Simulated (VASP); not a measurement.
A convergence study with VASP on Na$_{2}$S (antifluorite): a few settings are varied, all else stays as given below, so the limit is that of these other settings. The cell's lengths are 1 % over those of the tabulated start and one atom is moved, so it is off equilibrium.

```
Na2S
1.0
    0.00000     3.30270     3.30270
    3.30270     0.00000     3.30270
    3.30270     3.30270     0.00000
Na S
2 1
Direct
  0.25000   0.25000   0.25000
  0.75000   0.75000   0.75000
  0.99083   0.00917   0.00917
```

Computed with PBE GGA, VASP's PBE PAW potentials (set 64) (plane waves; VASP). The last row used: ADDGRID = .TRUE., 500 eV cut-off, 7×7×7 Γ-centred mesh, Gaussian smearing of 0.050 eV, potentials Na_pv S.

Gaps are read on the run's mesh, which can miss a band edge.

| setting | E (eV/atom) | pressure (GPa) | largest force (eV/Å) | gap on the mesh (eV) | plane waves |
|---|---|---|---|---|---|
| ADDGRID = unset, ENCUT = 200, PREC = Low | -3.1426 | -24.37 | 0.160 | 2.360 | 477 |
| ADDGRID = unset, ENCUT = 200, PREC = Normal | -3.1412 | -24.48 | 0.162 | 2.358 | 477 |
| ADDGRID = .TRUE., ENCUT = 200, PREC = Normal | -3.1410 | -24.49 | 0.163 | 2.358 | 477 |
| ADDGRID = .TRUE., ENCUT = 200, PREC = Accurate | -3.1331 | -24.77 | 0.165 | 2.351 | 477 |
| ADDGRID = unset, ENCUT = 300, PREC = Low | -3.3272 | -0.33 | 0.151 | 2.386 | 869 |
| ADDGRID = unset, ENCUT = 300, PREC = Normal | -3.3236 | -0.49 | 0.154 | 2.386 | 869 |
| ADDGRID = .TRUE., ENCUT = 300, PREC = Normal | -3.3233 | -0.50 | 0.155 | 2.386 | 869 |
| ADDGRID = .TRUE., ENCUT = 300, PREC = Accurate | -3.3232 | -0.51 | 0.155 | 2.386 | 869 |
| ADDGRID = unset, ENCUT = 400, PREC = Low | -3.3269 | -0.41 | 0.150 | 2.388 | 1363 |
| ADDGRID = unset, ENCUT = 400, PREC = Normal | -3.3234 | -0.58 | 0.154 | 2.387 | 1363 |
| ADDGRID = .TRUE., ENCUT = 400, PREC = Normal | -3.3233 | -0.59 | 0.154 | 2.387 | 1363 |
| ADDGRID = .TRUE., ENCUT = 400, PREC = Accurate | -3.3232 | -0.59 | 0.154 | 2.387 | 1363 |
| ADDGRID = unset, ENCUT = 500, PREC = Low | ? | ? | 0.151 | 2.388 | 1849 |
| ADDGRID = unset, ENCUT = 500, PREC = Normal | -3.3234 | -0.43 | 0.154 | 2.389 | 1849 |
| ADDGRID = .TRUE., ENCUT = 500, PREC = Normal | -3.3233 | -0.43 | 0.154 | 2.389 | 1849 |
| ADDGRID = .TRUE., ENCUT = 500, PREC = Accurate | -3.3233 | -0.43 | 0.154 | 2.389 | 1849 |

Question: Complete the blanks.

Answer: 
- ADDGRID = unset, ENCUT = 500, PREC = Low, E (eV/atom): -3.3244
- ADDGRID = unset, ENCUT = 500, PREC = Low, pressure (GPa): -0.42

Left out are rungs that failed or repeat a setting and relaxations that didn't move; long series are thinned to 24 rows.

The compound is Na2S in the antifluorite structure. The cell was not relaxed at this level, it is distorted from the ideal structure.
